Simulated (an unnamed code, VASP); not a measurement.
## Cross-check of Ga3H4N3 (armchair GaN ribbon N=3 H edges) between VASP and the unnamed code

One calculation is typed for both programs; each brings its own data sets. How far apart do they land? Of the first pair: The structure shown is the start of the unnamed-code relaxation below; VASP solves that cell, so the two are compared at the walk's first step.

Program: the unnamed code. Level of theory: plane waves, with VASP 6.6.1 beside it; PBE. Results are calculated unless marked as measured.

## (1) Set-up

The cell holds 10 atoms: 3 Ga, 3 N and 4 H. Its edges and angles: a = 12.854 Å, b = 7.000 Å, c = 5.550 Å, α = 90.0°, β = 90.0°, γ = 90.0°. Vacuum lies along a and b. The structure's axis is c.

Coordinates:

```
Ga N H
1.0
    12.85400    0.00000    0.00000
     0.00000    7.00000    0.00000
     0.00000    0.00000    5.55000
Ga N H
3 3 4
Direct
  0.37537 0.50000 0.00000
  0.62465 0.50000 0.00000
  0.50001 0.50000 0.50000
  0.37537 0.50000 0.33333
  0.62465 0.50000 0.33333
  0.50001 0.50000 0.83333
  0.30665 0.50000 0.42523
  0.69338 0.50000 0.42523
  0.27229 0.50000 0.86216
  0.72774 0.50000 0.86216
```

## (2) the unnamed code: relaxation, PBE

The unnamed code runs on its default PAW (the set named soft_2) files.

The two programs are compared at the cell with which this relaxation starts, whose forces are those of its first step.

input.yaml reads:

```yaml
crystal:
  lattice:
    - [12.854, 0.0, 0.0]
    - [0.0, 7.0, 0.0]
    - [0.0, 0.0, 5.55]
  atoms:
    - { symbol: Ga, position: [0.375371003, 0.5, 0.0] }
    - { symbol: Ga, position: [0.624654805, 0.5, 0.0] }
    - { symbol: "N", position: [0.375371003, 0.5, 0.333333333] }
    - { symbol: "N", position: [0.624654805, 0.5, 0.333333333] }
    - { symbol: H, position: [0.306649522, 0.5, 0.425225225] }
    - { symbol: H, position: [0.693376285, 0.5, 0.425225225] }
    - { symbol: Ga, position: [0.500012904, 0.5, 0.5] }
    - { symbol: "N", position: [0.500012904, 0.5, 0.833333333] }
    - { symbol: H, position: [0.272288782, 0.5, 0.862162162] }
    - { symbol: H, position: [0.727737026, 0.5, 0.862162162] }
kpoints:
  mp_grid: { grid: [1, 1, 15] }
scf:
  occupations: { method: fermi_dirac, width: 0.05 }
hamiltonian:
  xc: pbe
relax:
  cell: { fix: [a, b, alpha, beta, gamma] }
  max_steps: 60
```

Command:

```bash
$ dft run input.yaml --threads 4 --pin off --max-ram 16384MiB --backend cpu --events-out ev --progress --plain --runs-dir out
```

Numbers of over 12 decimals in the logs are rounded to 6 here.

What it wrote:

```text
Engine: dft, x86_64-unknown-linux-gnu
Pseudopotentials: kind: paw
Pseudopotential: Ga, paw, valence charge 13, recommended cutoff 420 eV (normal), Ga.paw
Pseudopotential: N, paw, valence charge 5, recommended cutoff 420 eV (normal), N.paw
Pseudopotential: H, paw, valence charge 1, recommended cutoff 420 eV (normal), H.paw
Functional definition: PBE
  parameter kappa = 0.804
  parameter beta = 0.066725
  exchange = pbe_x(kappa = kappa, mu = beta*pi^2/3)
  correlation = pbe_c(beta = beta)
Crystal: 10 atoms, lattice volume = 499.378 Å³
Basis set: ecut = 420 eV, 9743 PW (Γ), exchange–correlation on 180×96×80 points (8 copies of the dense FFT grid, shifted against one another)
Bands: 39, of which v1, the nominal top of the filled ones, is band 29 counted from 1 (28 counted from 0)
Symmetry: 4 space group operations
Space group: Pmm2 (ITA 25), of the structure as read, at distance tolerance 7.9e-5 Å
k-points: 8 of 15 (time reversal used)
Non-local potential: Ga, projectors of the file, l = 0: 2, l = 1: 2, l = 2: 3, l = 3: 1
Non-local potential: N, projectors of the file, l = 0: 2, l = 1: 2, l = 2: 1
Non-local potential: H, projectors of the file, l = 0: 2, l = 1: 1
PAW form: soft (Blöchl's): semilocal exchange-correlation on the pseudo side does not see the compensation charge
PAW one-centre angular grid: Ga, 590 points (default); XC on 64 Gauss nodes
PAW one-centre angular grid: N, 110 points (default); XC on 64 Gauss nodes
PAW one-centre angular grid: H, 110 points (default); XC on 64 Gauss nodes
Initial density: superposition of atomic densities (neutral atoms: chi_scale 0, normalization atom), corrected by the library's trained network
Initial wavefunctions: pseudopotential atomic-orbital guess
Functional: x = pbe(κ = 0.804, μ = 0.219515), c = pbe(β = 0.066725)
SCF iter   1: F=—  HF=-12564.855835 eV  |F-HF|=—  |Δ(HF+E_count)|=         —  Δρ=1.85e-3  dr2=1.35e-2  ethr=1.77e-3  ⟨swp⟩=8.2  Hψ=1604  notcnv=0  defer=4
preconditioner: auto → Resta (q_TF=auto, 1.906 Å⁻¹)  ε∞=1.7  [insulator: Δε(μ)=3.562 eV  Ē_g=14.808 eV  σ=0.050 eV  W_gap=1.00  n_scr=60 (ndim 8)  ℏωp=12.7 eV  f_vac=0.691  D(μ)=0.00/eV (n_scr^D=0)  ε∞_Penn≈1.7  vacuum switching on, ρ_ref=1.6e-2 e/Å³]
SCF iter   2: F=—  HF=-12564.863728 eV  |F-HF|=—  |Δ(HF+E_count)|=   7.89e-3  Δρ=9.41e-4  dr2=4.41e-3  ethr=2.32e-5  ⟨swp⟩=2.1  Hψ=579  notcnv=0  defer=20
SCF iter   3: F=—  HF=-12564.865736 eV  |F-HF|=—  |Δ(HF+E_count)|=   2.01e-3  Δρ=5.14e-4  dr2=1.11e-3  ethr=7.60e-6  ⟨swp⟩=2.0  Hψ=523  notcnv=0  defer=20
SCF iter   4: F=—  HF=-12564.866504 eV  |F-HF|=—  |Δ(HF+E_count)|=   7.69e-4  Δρ=2.00e-4  dr2=1.98e-4  ethr=1.92e-6  ⟨swp⟩=2.0  Hψ=456  notcnv=0  defer=20
SCF iter   5: F=—  HF=-12564.866612 eV  |F-HF|=—  |Δ(HF+E_count)|=   1.07e-4  Δρ=4.58e-5  dr2=1.17e-5  ethr=3.42e-7  ⟨swp⟩=2.0  Hψ=484  notcnv=0  defer=20
SCF iter   6: F=—  HF=-12564.866541 eV  |F-HF|=—  |Δ(HF+E_count)|=   7.10e-5  Δρ=1.78e-5  dr2=1.38e-6  ethr=2.02e-8  ⟨swp⟩=2.9  Hψ=565  notcnv=0  defer=20
SCF iter   7: F=—  HF=-12564.866541 eV  |F-HF|=—  |Δ(HF+E_count)|=   8.67e-7  Δρ=6.63e-6  dr2=1.87e-7  ethr=2.38e-9  ⟨swp⟩=2.0  Hψ=522  notcnv=0  defer=20
SCF iter   8: F=-12564.866542 eV  HF=-12564.866542 eV  |F-HF|=3.88e-8  |Δ(HF+E_count)|=   1.32e-7  Δρ=1.98e-6  dr2=1.88e-8  ethr=1.72e-10  ⟨swp⟩=4.8  Hψ=1054  notcnv=0
SCF 1 converged in 8 iterations: F = -12564.866542 eV  dr2 = 1.88e-8
  greatest PAW one-centre occupation: 0.996 electrons in one spin orbital (limit 2), on the Ga atom at site 6 (counted from 0), in its partial waves of l = 2
relax step   1: F+E_penalty+E_count = -12564.86654166 eV  Δ(F+E_penalty+E_count) = +0.000e0 eV  max|allowed force component| = 6.385e-1 eV/Å  Δτ_max = 0.0000 Å  P = -0.002 GPa  Ω = 499.378 Å³  fix = [a, b, alpha, beta, gamma]  reactions: a -0.075, b +0.126 GPa  (8 SCF iters, dr2 threshold 1.00e-7 eV, accepted)
[...]
relax step   4: F+E_penalty+E_count = -12564.96866452 eV  Δ(F+E_penalty+E_count) = -3.769e-4 eV  max|allowed force component| = 4.249e-2 eV/Å  Δτ_max = 0.0088 Å  P = +0.029 GPa  Ω = 502.891 Å³  energy of the carried Pulay correction = -1.795e-3 eV  fix = [a, b, alpha, beta, gamma]  reactions: a -0.030, b +0.122 GPa  (5 SCF iters, dr2 threshold 6.85e-7 eV, accepted)
[...]
relax step   5: F+E_penalty+E_count = -12564.96857683 eV  Δ(F+E_penalty+E_count) = +8.769e-5 eV  max|allowed force component| = 2.229e-2 eV/Å  Δτ_max = 0.0043 Å  P = +0.046 GPa  Ω = 503.425 Å³  energy of the carried Pulay correction = -2.066e-3 eV  fix = [a, b, alpha, beta, gamma]  reactions: a +0.013, b +0.122 GPa  (6 SCF iters, dr2 threshold 1.13e-7 eV, accepted)
[...]
relax step   6: F+E_penalty+E_count = -12564.96860897 eV  Δ(F+E_penalty+E_count) = -3.214e-5 eV  max|allowed force component| = 4.118e-3 eV/Å  Δτ_max = 0.0009 Å  P = +0.043 GPa  Ω = 503.392 Å³  energy of the carried Pulay correction = -2.049e-3 eV  fix = [a, b, alpha, beta, gamma]  reactions: a +0.008, b +0.122 GPa  (5 SCF iters, dr2 threshold 3.10e-8 eV, accepted)
[...]
relax step   7: F+E_penalty+E_count = -12564.97072928 eV  Δ(F+E_penalty+E_count) = -2.120e-3 eV  max|allowed force component| = 3.496e-3 eV/Å  Δτ_max = 0.0000 Å  P = +0.048 GPa  Ω = 503.392 Å³  fix = [a, b, alpha, beta, gamma]  reactions: a +0.006, b +0.132 GPa  stress off target by 5.67e-3 GPa on what of the cell is left free  SCF on the basis re-selected at this cell (its energy is not comparable with the rows above)  (7 SCF iters)
basis re-selected at this cell: Δ(F+E_penalty+E_count) = -2.120e-3 eV, ΔP = +0.005 GPa vs the last step (what re-selecting the basis moved, of the pressure what is left beyond the Pulay correction that the steps carried, after the strain that the cell walked since its last selection, with what the two solves' SCF thresholds leave and, on support functions, any second-order correction that the steps lacked; it is no m [...]
SCF converged after 7 iterations
Free energy (F): -12564.970729 eV
Harris-Foulkes:  -12564.970729 eV  (|F-HF|=5.80e-9)
Internal energy: -12564.970729 eV  (E = F + TS)
E sigma→0 (E₀):  -12564.970729 eV
Fermi energy:    -1.508515 eV
--- Per-component energies (eV) ---
  E_band       = -733.663144
  E_kinetic    = 789.076883
  E_local      = -17993.156060  (includes V_loc(G=0)·N_el)
  E_nonlocal   = 1421.767243
  E_hartree    = 8395.229068
  E_xc         = -418.350396
  E_vxc        = -442.417915  (∫ρ·V_xc dr)
  E_paw        = -6354.387186  (= ΣΔE_a)
  E_vpaw       = -1299.385812  (= ΣTr[D̂ρ^β])
  E_aug_tail   = -0.005173  (compensation charges beyond the density's cutoff)
  E_ewald      = 1594.854893
  E_smearing   = -0.000000  (= −TS)
  E_closure    = -0.000000  (closes the sum)
  Σ components = -12564.970729   (vs F -12564.970729, Δ=0.00e0)
--- Forces (eV/Å), atoms counted from 1 ---
  atom   1  Ga    -0.00019701     0.00000000     0.00147773
  atom   2  Ga     0.00019701    -0.00000000     0.00147773
  atom   3  N     -0.00241556     0.00000000    -0.00349579
  atom   4  N      0.00241556    -0.00000000    -0.00349579
  atom   5  H      0.00013430     0.00000000     0.00035279
  atom   6  H     -0.00013430    -0.00000000     0.00035279
  atom   7  Ga    -0.00000000    -0.00000000     0.00305610
  atom   8  N     -0.00000000    -0.00000000     0.00072591
  atom   9  H      0.00002958     0.00000000    -0.00022596
  atom  10  H     -0.00002958    -0.00000000    -0.00022596
  max |Σ_I F_I| component: 4.45e-7 eV/Å
--- Stress (GPa, compression-positive) ---
        0.005556      -0.000000      -0.000000
       -0.000000       0.131929       0.000000
       -0.000000       0.000000       0.005670
  P = ⅓ Tr σ = 0.0477 GPa (0.477 kbar)
--- Relaxed structure (6 steps of the walk, 6 accepted, 1 SCFs on fresh bases) ---
  F+E_penalty+E_count = -12564.97072928 eV   max|allowed force component| = 3.496e-3 eV/Å   (the final SCF, on the basis selected at the relaxed cell)
  cell:  # Å, volume = 503.3922 Å³
    - [12.854, 0.0, 0.0]
    - [0.0, 7.0, 0.0]
    - [0.0, 0.0, 5.594614]
  atoms:
    - { symbol: Ga, position: [0.373813, 0.500000, 0.00112218] }
    - { symbol: Ga, position: [0.626213, 0.500000, 0.00112218] }
    - { symbol: N, position: [0.380441, 0.500000, 0.328503] }
    - { symbol: N, position: [0.619585, 0.500000, 0.328503] }
    - { symbol: H, position: [0.311505, 0.500000, 0.418122] }
    - { symbol: H, position: [0.688521, 0.500000, 0.418122] }
    - { symbol: Ga, position: [0.5000129039, 0.500000, 0.509732] }
    - { symbol: N, position: [0.5000129039, 0.500000, 0.840669] }
    - { symbol: H, position: [0.268342, 0.500000, 0.864439] }
    - { symbol: H, position: [0.731684, 0.500000, 0.864439] }
```

Run time: 18 s. Hardware: 4 threads of Intel Xeon Platinum 8488C (Sapphire Rapids), shared host; peak memory 0.89 GiB.

## (3) VASP: single point, PBE, start cell, pair 1

The same cell, functional, mesh and smearing now go to VASP, with its own data sets.

Lines of VASP's logs that name or quote its potential files are left out.

INCAR reads:

```
SYSTEM = Ga3H4N3
PREC = Accurate
ENCUT = 520
EDIFF = 1E-06
NELM = 120
ISMEAR = -1
SIGMA = 0.05
LREAL = .FALSE.
ALGO = Normal
GGA = PE
NBANDS = 39
LORBIT = 11
LWAVE = .FALSE.
LCHARG = .FALSE.
ISIF = 2
LASPH = .TRUE.
GGA_COMPAT = .FALSE.
EFERMI = MIDGAP
KPAR = 2
```

POSCAR reads:

```
Ga3H4N3
1.0
   12.8540000000      0.0000000000      0.0000000000
    0.0000000000      7.0000000000      0.0000000000
    0.0000000000      0.0000000000      5.5500000000
Ga N H
3 3 4
Direct
    0.3753710129      0.5000000000      0.0000000000
    0.6246548156      0.5000000000      0.0000000000
    0.5000129143      0.5000000000      0.5000000000
    0.3753710129      0.5000000000      0.3333333333
    0.6246548156      0.5000000000      0.3333333333
    0.5000129143      0.5000000000      0.8333333333
    0.3066495254      0.5000000000      0.4252252252
    0.6933763031      0.5000000000      0.4252252252
    0.2722887817      0.5000000000      0.8621621622
    0.7277370468      0.5000000000      0.8621621622
```

KPOINTS reads:

```
Automatic mesh
0
Gamma
1 1 15
0 0 0
```

Potentials, in the order of the species: Ga_d, N and H (PBE family, release 64).

Command:

```bash
$ mpirun -np 2 vasp_std
```

What it wrote:

```text
[banner, memory and clock lines left out]
running    2 mpi-ranks, on    1 nodes
 distrk:  each k-point on    1 cores,    2 groups
 distr:  one band on    1 cores,    1 groups

 POSCAR found type information on POSCAR GaN H
 POSCAR found :  3 types and      10 ions
 LDA part: xc-table for (Slater+PW92), standard interpolation
 POSCAR, INCAR and KPOINTS ok, starting setup
 FFT: planning ... GRIDC
 FFT: planning ... GRID_SOFT
 FFT: planning ... GRID
 WAVECAR not read
 entering main loop
       N       E                     dE             d eps       ncg     rms          rms(c)
DAV:   1     0.430292807514E+03    0.43029E+03   -0.25022E+04   688   0.133E+03
DAV:   2     0.336198234444E+02   -0.39667E+03   -0.38174E+03   795   0.310E+02
DAV:   3    -0.522436722596E+02   -0.85863E+02   -0.85156E+02   809   0.137E+02
DAV:   4    -0.576012933852E+02   -0.53576E+01   -0.53359E+01   905   0.405E+01
DAV:   5    -0.577145758123E+02   -0.11328E+00   -0.11323E+00   821   0.559E+00    0.165E+01
DAV:   6    -0.478650218506E+02    0.98496E+01   -0.36089E+01  1082   0.556E+01    0.553E+00
DAV:   7    -0.479953881791E+02   -0.13037E+00   -0.50893E+00   708   0.128E+01    0.453E+00
DAV:   8    -0.478021700343E+02    0.19322E+00   -0.17247E+00   978   0.144E+01    0.184E+00
DAV:   9    -0.476658930353E+02    0.13628E+00   -0.70638E-01   984   0.968E+00    0.578E-01
DAV:  10    -0.476762056049E+02   -0.10313E-01   -0.67783E-02   680   0.237E+00    0.352E-01
DAV:  11    -0.476757729248E+02    0.43268E-03   -0.25745E-02   785   0.342E+00    0.160E-01
DAV:  12    -0.476773774890E+02   -0.16046E-02   -0.12278E-02   825   0.109E+00    0.136E-01
DAV:  13    -0.476790794016E+02   -0.17019E-02   -0.32937E-03   774   0.739E-01    0.614E-02
DAV:  14    -0.476793293477E+02   -0.24995E-03   -0.10751E-03   811   0.449E-01    0.501E-02
[...]
DAV:  18    -0.476811155396E+02   -0.50426E-03   -0.10424E-04   695   0.806E-02    0.637E-03
DAV:  19    -0.476812084470E+02   -0.92907E-04   -0.25575E-05   752   0.347E-02    0.440E-03
DAV:  20    -0.476812229954E+02   -0.14548E-04   -0.51461E-06   694   0.347E-02    0.352E-03
DAV:  21    -0.476812338562E+02   -0.10861E-04   -0.25100E-06   546   0.141E-02    0.203E-03
DAV:  22    -0.476812354254E+02   -0.15692E-05   -0.54709E-07   602   0.562E-03    0.129E-03
DAV:  23    -0.476812388161E+02   -0.33907E-05   -0.38816E-07   460   0.581E-03    0.549E-04
DAV:  24    -0.476812398684E+02   -0.10523E-05   -0.15603E-07   502   0.403E-03    0.261E-04
DAV:  25    -0.476812401499E+02   -0.28150E-06   -0.67957E-08   491   0.251E-03
   1 F= -.47681240E+02 E0= -.47681240E+02  d E =-.264455E-15
```

[end of part 1 of 2]

[Lines on the potential files, build, host, timing and source positions are cut from VASP's logs without a mark.]

[Logs are printed without paths, hosts, clocks, repeated set-up lines and the standing remarks that a program may print on its own settings, such as how far it seeks lower states.]

[Hosts, paths, dates, database ids (printed as entryN), source tags and the programs' standing remarks are cut or masked in the printed files.]

[VASP runs that did not converge can be left out without a line of their own.]
